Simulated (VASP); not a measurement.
# SbAs (Fm-3m) in VASP: further runs

One crystal, SbAs, is run at these levels: PBEsol; tasks: relaxation of cell and atoms.

Everything below comes from runs of VASP 6.6.1. Logs are shortened: lines on timing, memory, paths and dates and some standing lists are left out, and cuts for length are marked.

## Step 1: The structure

It takes space group Fm-3m (No. 225, cubic). The conventional cell has a = 5.418 Å, b = 5.418 Å, c = 5.418 Å, α = 90.00°, β = 90.00°, γ = 90.00°. Around Sb (site symmetry m-3m) lie 6 As at 2.71 Å. Around As (site symmetry m-3m) lie 6 Sb at 2.71 Å.

Measurements of this composition are mostly on another form, of space group No. 160.

## Step 2: Relaxation of cell and atoms, PBEsol, target pressure 21 GPa, at which the enthalpy is minimised

Contents of INCAR:

```
SYSTEM = SbAs
PREC     = Accurate       ! precision mode
ENCUT    = 600            ! plane-wave cutoff, eV
EDIFF    = 1E-6           ! SCF threshold, eV
ISMEAR   = -1             ! smearing method
SIGMA    = 0.05           ! smearing width, eV
LREAL    = .False.        ! projectors in reciprocal space
LASPH    = .True.         ! aspherical terms in the spheres
NELM     = 80             ! most SCF steps
ALGO     = Normal         ! electronic algorithm
ISIF     = 3              ! what is computed and relaxed
LWAVE    = .False.        ! write WAVECAR
LCHARG   = .False.        ! write CHGCAR
GGA      = PS             ! functional
IBRION   = 2              ! ionic algorithm
NSW      = 32             ! ionic steps
EDIFFG   = -0.005         ! ionic threshold
PSTRESS  = 210.0
```

Contents of KPOINTS:

```
regular mesh
0
Gamma
  13 13 13
  0 0 0
```

Contents of POSCAR:

```
SbAs
1.0
    0.0000000000      2.7088097502      2.7088097502
    2.7088097502      0.0000000000      2.7088097502
    2.7088097502      2.7088097502      0.0000000000
Sb As
1 1
Direct
    0.0000000000      0.0000000000      0.0000000000
    0.5000000000      0.5000000000      0.5000000000
```

Potentials or basis: VASP PAW PBE potentials, release 64 (Sb, As).

Launch:

```
$ cat potpaw_PBE.64/Sb/POTCAR potpaw_PBE.64/As/POTCAR > POTCAR
$ mpirun -np 1 vasp_std > vasp.out
```

OUTCAR:

```text
SYSTEM = SbAs
   PREC = Accurate
   ENCUT = 600
   EDIFF = 1E-6
   ISMEAR = -1
   LREAL = .False.
   LASPH = .True.
   NELM = 80
   ISIF = 3
   GGA = PS
   IBRION = 2
   NSW = 32
   EDIFFG = -0.005
   PSTRESS = 210.0

 ion  position               nearest neighbor table
   1  0.000  0.000  0.000-   2 2.71   2 2.71   2 2.71   2 2.71   2 2.71   2 2.71
   2  0.500  0.500  0.500-   1 2.71   1 2.71   1 2.71   1 2.71   1 2.71   1 2.71

  LATTYP: Found a face centered cubic cell.
 ALAT       =     5.4176195004

  Lattice vectors:

 A1 = (   0.0000000000,   2.7088097502,   2.7088097502)
 A2 = (   2.7088097502,   0.0000000000,   2.7088097502)
 A3 = (   2.7088097502,   2.7088097502,   0.0000000000)

Analysis of symmetry for initial positions (statically):
=====================================================================
 Subroutine PRICEL returns:
 Original cell was already a primitive cell.

 Routine SETGRP: Setting up the symmetry group for a
 face centered cubic supercell.

 Subroutine GETGRP returns: Found 48 space group operations
[... 9 lines left out ...]

 Routine SETGRP: Setting up the symmetry group for a
 face centered cubic supercell.

 Subroutine GETGRP returns: Found 48 space group operations
[... 11 lines left out ...]
                                     Primitive cell

  volume of cell :      39.7526

  direct lattice vectors                    reciprocal lattice vectors
     0.000000000  2.708809750  2.708809750    -0.184582915  0.184582915  0.184582915
     2.708809750  0.000000000  2.708809750     0.184582915 -0.184582915  0.184582915
     2.708809750  2.708809750  0.000000000     0.184582915  0.184582915 -0.184582915

  length of vectors
     3.830835487  3.830835487  3.830835487     0.319706987  0.319706987  0.319706987

  position of ions in fractional coordinates (direct lattice)
     0.000000000  0.000000000  0.000000000
     0.500000000  0.500000000  0.500000000

  ion indices of the primitive-cell ions
   primitive index   ion index
                 1           1
                 2           2

----------------------------------------------------------------------------------------

 KPOINTS: regular mesh

Automatic generation of k-mesh.
 Grid dimensions read from file:
 generate k-points for:   13   13   13

 Generating k-lattice:

  Cartesian coordinates                     Fractional coordinates (reciprocal lattice)
    -0.014198686  0.014198686  0.014198686     0.076923077  0.000000000  0.000000000
     0.014198686 -0.014198686  0.014198686     0.000000000  0.076923077  0.000000000
     0.014198686  0.014198686 -0.014198686     0.000000000  0.000000000  0.076923077

  Length of vectors
     0.024592845  0.024592845  0.024592845

  Shift w.r.t. Gamma in fractional coordinates (k-lattice)
     0.000000000  0.000000000  0.000000000

 Subroutine IBZKPT returns following result:
 ===========================================

 Found     84 irreducible k-points:

 Following reciprocal coordinates:
            Coordinates               Weight
  0.000000  0.000000  0.000000      1.000000
  0.076923  0.000000  0.000000      8.000000
  0.153846  0.000000  0.000000      8.000000
  0.230769  0.000000  0.000000      8.000000
  0.307692  0.000000  0.000000      8.000000
  0.384615  0.000000  0.000000      8.000000
[... 16 lines left out ...]
  0.384615  0.153846  0.000000     24.000000
  0.461538  0.153846  0.000000     24.000000
 [... further k-points ...]
   k-points           NKPTS =     84   k-points in BZ     NKDIM =     84   number of bands    NBANDS=      9
   number of dos      NEDOS =    301   number of ions     NIONS =      2
   total plane-waves  NPLWV =  32768
   dimension x,y,z NGX =    32 NGY =   32 NGZ =   32
   dimension x,y,z NGXF=    64 NGYF=   64 NGZF=   64
   ions per type =               1   1
   NGX,Y,Z   is equivalent  to a cutoff of  13.89, 13.89, 13.89 a.u.
   NGXF,Y,Z  is equivalent  to a cutoff of  27.77, 27.77, 27.77 a.u.
 SYSTEM =  SbAs
   PREC   = accura    normal or accurate (medium, high low for compatibility)
   ISTART =      0    job   : 0-new  1-cont  2-samecut
   ICHARG =      2    charge: 1-file 2-atom 10-const
   ISPIN  =      1    spin polarized calculation?
   LNONCOLLINEAR =      F non collinear calculations
   LSORBIT =      F    spin-orbit coupling
   LASPH  =      T    aspherical Exc in radial PAW
   ENCUT  =  600.0 eV  44.10 Ry    6.64 a.u.   7.65  7.65  7.65*2*pi/ulx,y,z
   NELM   =     80;   NELMIN=  2; NELMDL= -5     # of ELM steps
   EDIFF  = 0.1E-05   stopping-criterion for ELM
   LREAL  =      F    real-space projection
   EDIFFG = -.5E-02   stopping-criterion for IOM
   NSW    =     32    number of steps for IOM
   IBRION =      2    ionic relax: 0-MD 1-quasi-New 2-CG
   NFREE  =      1    steps in history (QN), initial steepest desc. (CG)
   ISIF   =      3    stress and relaxation
   ISYM   =      2    0-nonsym 1-usesym 2-fastsym
   POTIM  = 0.5000    time-step for ionic-motion
   TEBEG  =    0.0;   TEEND  =   0.0 temperature during run
   PSTRESS=  210.0 pullay stress
   NELECT =      10.0000    total number of electrons
   NUPDOWN=      -1.0000    fix difference up-down
   EMIN   =  10.00;   EMAX   =-10.00  energy-range for DOS
   EFERMI =   0.00;   METHOD = LEGACY
   ISMEAR =    -1;   SIGMA  =   0.05  broadening in eV -4-tet -1-fermi 0-gaus
   EFERMI_NEDOS =   21; number of points for ismear=-14 and -15
   IALGO  =     38    algorithm
   IMIX   =      4    mixing-type and parameters
     AMIX     =   0.40;   BMIX     =  1.00
     AMIX_MAG =   1.60;   BMIX_MAG =  1.00
  volume/ion in A,a.u.               =      19.88       134.13
  Fermi-wavevector in a.u.,A,eV,Ry     =   1.033443  1.952923 14.531069  1.068003
  Thomas-Fermi vector in A             =   2.167689
   LORBIT       =      0    0 simple, 1 ext, 2 COOP (PROOUT), +10 PAW based schemes
   GGA     = PS    functional components
   LHFCALC =     F    Hartree Fock is set to
   AEXX    =    0.0000 exact exchange contribution
   IVDW    =     0    specifies the selected vdW correction
   LEPSILON=     F    determine dielectric tensor
   LRPA    =     F    only Hartree local field effects (RPA)
 conjugate gradient relaxation of ions
 non-spin polarized calculation
  energy-cutoff  :      600.00
  volume of cell :       39.75
 maximum number of plane-waves:      1363
   NGX = 15   NGY = 15   NGZ = 15

--------------------------------------- Ionic step        1  -------------------------------------------

 number of electron      10.0000001 magnetization

 Free energy of the ion-electron system (eV)
  ---------------------------------------------------
  ext. energy  EPLUGINS =         0.00000000
  ---------------------------------------------------
  free energy    TOTEN  =        -9.15929879 eV

  energy without entropy =       -9.15363685  energy(sigma->0) =       -9.15646782

------------------------ aborting loop because EDIFF is reached ----------------------------------------

  FORCE on cell =-STRESS in cart. coord.  units (eV):
  Direction    XX          YY          ZZ          XY          YZ          ZX
  --------------------------------------------------------------------------------------
  -------------------------------------------------------------------------------------
  Total        5.3710224      5.3710224      5.3710224     -0.0000000      0.0000000     -0.0000000
  in kB      216.4721539    216.4721539    216.4721539     -0.0000000      0.0000000     -0.0000000
  external PRESSURE =       6.4721539 kB  Pullay stress =     210.0000000 kB

 VOLUME and BASIS-vectors are now :
 -----------------------------------------------------------------------------
  energy-cutoff  :      600.00
  volume of cell :       39.75
      direct lattice vectors                 reciprocal lattice vectors
     0.000000000  2.708809750  2.708809750    -0.184582915  0.184582915  0.184582915
     2.708809750  0.000000000  2.708809750     0.184582915 -0.184582915  0.184582915
     2.708809750  2.708809750  0.000000000     0.184582915  0.184582915 -0.184582915
[... 46 lines left out ...]
  FREE ENERGIE OF THE ION-ELECTRON SYSTEM (eV)
  ---------------------------------------------------
  free  energy   TOTEN  =        -9.2191669513 eV

  energy  without entropy=       -9.2136139768  energy(sigma->0) =       -9.21639046

  enthalpy is  TOTEN    =        -3.9479461773 eV   P V=        5.2712207740

--------------------------------------- Ionic step        3  -------------------------------------------

 number of electron      10.0000001 magnetization

 Free energy of the ion-electron system (eV)
  ---------------------------------------------------
  ext. energy  EPLUGINS =         0.00000000
  ---------------------------------------------------
  free energy    TOTEN  =        -9.17976747 eV

  energy without entropy =       -9.17415772  energy(sigma->0) =       -9.17696259

 E-fermi :   9.5346     XC(G=0): -11.0405

 val. band max:        9.5046419291   @ k =  -0.2308   0.1538   0.0000
 cond. band min:       9.5607799460   @ k =  -0.4615   0.0769   0.0000
 fundamental gap:      0.0561380168
 Fermi energy:         9.5345877031

 k-point     1 :       0.0000    0.0000    0.0000
  band No.  band energies     occupation
      1      -6.1562      2.00000
      2       6.0535      2.00000
      3       7.1919      2.00000
      4       7.1919      2.00000
      5       7.1919      2.00000
      6      13.9032      0.00000
      7      13.9032      0.00000
      8      13.9032      0.00000
      9      14.4180      0.00000

 k-point     2 :       0.0769    0.0000    0.0000
  band No.  band energies     occupation
      1      -6.0692      2.00000
      2       5.1076      2.00000
      3       7.1985      2.00000
      4       7.1985      2.00000
      5       7.9335      2.00000
      6      13.3742      0.00000
      7      13.3742      0.00000
      8      13.5037      0.00000
      9      14.3839      0.00000
[... 253 lines left out ...]
 k-point    24 :       0.4615    0.1538    0.0000
  band No.  band energies     occupation
      1      -3.5020      2.00000
      2      -0.7138      2.00000
      3       5.7430      2.00000
      4       6.2348      2.00000
      5       7.2960      2.00000
      6      11.5185      0.00000
      7      11.8742      0.00000
      8      13.3235      0.00000
      9      15.2397      0.00000

 [... further k-points ...]
[... 5 lines left out ...]
  --------------------------------------------------------------------------------------
  -------------------------------------------------------------------------------------
  Total        5.2322681      5.2322681      5.2322681      0.0000000      0.0000000      0.0000000
  in kB      210.0669632    210.0669632    210.0669632      0.0000000      0.0000000      0.0000000
  external PRESSURE =       0.0669632 kB  Pullay stress =     210.0000000 kB

 VOLUME and BASIS-vectors are now :
 -----------------------------------------------------------------------------
  energy-cutoff  :      600.00
  volume of cell :       39.91
      direct lattice vectors                 reciprocal lattice vectors
    -0.000000000  2.712299261  2.712299261    -0.184345440  0.184345440  0.184345440
     2.712299261 -0.000000000  2.712299261     0.184345440 -0.184345440  0.184345440
     2.712299261  2.712299261 -0.000000000     0.184345440  0.184345440 -0.184345440

 POSITION                                       TOTAL-FORCE (eV/Angst)
 -----------------------------------------------------------------------------------
      0.00000      0.00000      0.00000         0.000000      0.000000     -0.000000
      2.71230      2.71230      2.71230         0.000000      0.000000      0.000000
 -----------------------------------------------------------------------------------
    total drift:                                0.000000     -0.000000     -0.000000

  FREE ENERGIE OF THE ION-ELECTRON SYSTEM (eV)
  ---------------------------------------------------
  free  energy   TOTEN  =        -9.1797674681 eV

  energy  without entropy=       -9.1741577184  energy(sigma->0) =       -9.17696259

  enthalpy is  TOTEN    =        -3.9491672822 eV   P V=        5.2306001859

 reached required accuracy - stopping structural energy minimisation
```

Run time: 37 s. Hardware: 1 thread of Intel Xeon Platinum 8488C (Sapphire Rapids), shared host; peak memory 0.2 GiB.

Results:

| Property | Result |
| --- | --- |
| Free energy | -9.1798 eV |
| Relaxed volume | 19.95 Å³/atom |
| Relaxed cell | a = 3.836 Å, b = 3.836 Å, c = 3.836 Å, α = 60.00°, β = 60.00°, γ = 60.00° |
| Space group after relaxing (to 0.05 Å) | Fm-3m (No. 225) |
| Energy change on relaxing (the enthalpy is what falls) | -10.2 meV/atom |
| Ionic steps | 3 |
| Pressure after relaxing | 21.0 GPa |
| Band gap on the k mesh | none (metal or under the smearing width) |

The path:
| step | energy change (eV) | largest force (eV/Å) | pressure (GPa) | volume (Å³) |
| --- | --- | --- | --- | --- |
| 1 | 0.0000 | 0.0000 | 21.65 | 39.75 |
| 2 | -0.0599 | 0.0000 | 19.75 | 40.22 |
| 3 | -0.0205 | 0.0000 | 21.01 | 39.91 |

Final structure:
```cif
data_structure
_symmetry_space_group_name_H-M 'P 1'
_symmetry_Int_Tables_number 1
_cell_length_a 3.8358
_cell_length_b 3.8358
_cell_length_c 3.8358
_cell_angle_alpha 60.000
_cell_angle_beta 60.000
_cell_angle_gamma 60.000
_cell_volume 39.91
loop_
_atom_site_label
_atom_site_type_symbol
_atom_site_fract_x
_atom_site_fract_y
_atom_site_fract_z
_atom_site_occupancy
Sb1 Sb 0.00000 0.00000 0.00000 1
As1 As 0.50000 0.50000 0.50000 1
```

Caveat: the cell is relaxed towards a set pressure, so the enthalpy falls and the energy may rise; the PAW data sets were made with another functional, which shifts forces and pressure a little. The run has no spin-orbit coupling, so splittings on Sb are missing.

## Step 3: Relaxation of cell and atoms, PBEsol, target pressure 21 GPa, at which the enthalpy is minimised

This run uses another cell than the first one, of 19.93 Å³/atom, 1.002 times its volume.

Contents of INCAR:

```
  ALGO = Normal
  EDIFF = 1E-7
  EDIFFG = -0.005
  ENCUT = 600
  GGA = PS
  IBRION = 2
  ISIF = 3
  ISMEAR = -1
  LASPH = T
  LCHARG = F
  LREAL = F
  LWAVE = F
  NELM = 80
  NSW = 60
  PREC = Accurate
  PSTRESS = 210.0
  SIGMA = 0.05
```

Contents of KPOINTS:

```
k-points
0
Gamma
  13 13 13
```

Contents of POSCAR:

```
SbAs
1.0
    0.0000000000      2.7110559092      2.7110559092
    2.7110559092      0.0000000000      2.7110559092
    2.7110559092      2.7110559092      0.0000000000
Sb As
1 1
Direct
    0.0000000000      0.0000000000      0.0000000000
    0.5000000000      0.5000000000      0.5000000000
```

Potentials or basis: VASP PAW PBE potentials, release 64 (Sb, As).

Launch:

```
$ cat potpaw_PBE.64/Sb/POTCAR potpaw_PBE.64/As/POTCAR > POTCAR
$ mpirun -np 1 vasp_std > vasp.out
```

It took 41 s on 1 thread of Intel Xeon Platinum 8488C (Sapphire Rapids), shared host; peak memory 0.2 GiB.

Results (log left out):

```yaml
Free_energy: -9.1797 eV
Relaxed_volume: 19.95 Å³/atom
Relaxed_cell: a = 3.836 Å, b = 3.836 Å, c = 3.836 Å, α = 60.00°, β = 60.00°, γ = 60.00°
Space_group_after_relaxing_to_0.05_Å: Fm-3m (No. 225)
Energy_change_on_relaxing_the_enthalpy_is_what_falls: -3.6 meV/atom
Ionic_steps: 3
Pressure_after_relaxing: 21.0 GPa
Band_gap_on_the_k_mesh: none (metal or under the smearing width)
```

Step by step:
```
step  energy change (eV)  largest force (eV/Å)  pressure (GPa)  volume (Å³)
   1              0.0000                0.0000           21.23        39.85
   2             -0.0218                0.0000           20.54        40.02
   3             -0.0072                0.0000           21.01        39.91
```

Final structure:
```
CELL_PARAMETERS angstrom
0.00000 2.71229 2.71229
2.71229 0.00000 2.71229
2.71229 2.71229 0.00000
ATOMIC_POSITIONS crystal
Sb 0.00000 0.00000 0.00000
As 0.50000 0.50000 0.50000
```

Levels at points of the mesh, in eV from the Fermi level:
| k point | band 3 | band 4 | band 5 | band 6 | band 7 | band 8 |
| --- | --- | --- | --- | --- | --- | --- |
| (0.00, 0.00, 0.00) | -2.34 | -2.34 | -2.34 | 4.37 | 4.37 | 4.37 |

Caveat: the cell is relaxed towards a set pressure, so the enthalpy falls and the energy may rise; the PAW data sets were made with another functional, which shifts forces and pressure a little. The run has no spin-orbit coupling, so splittings on Sb are missing.
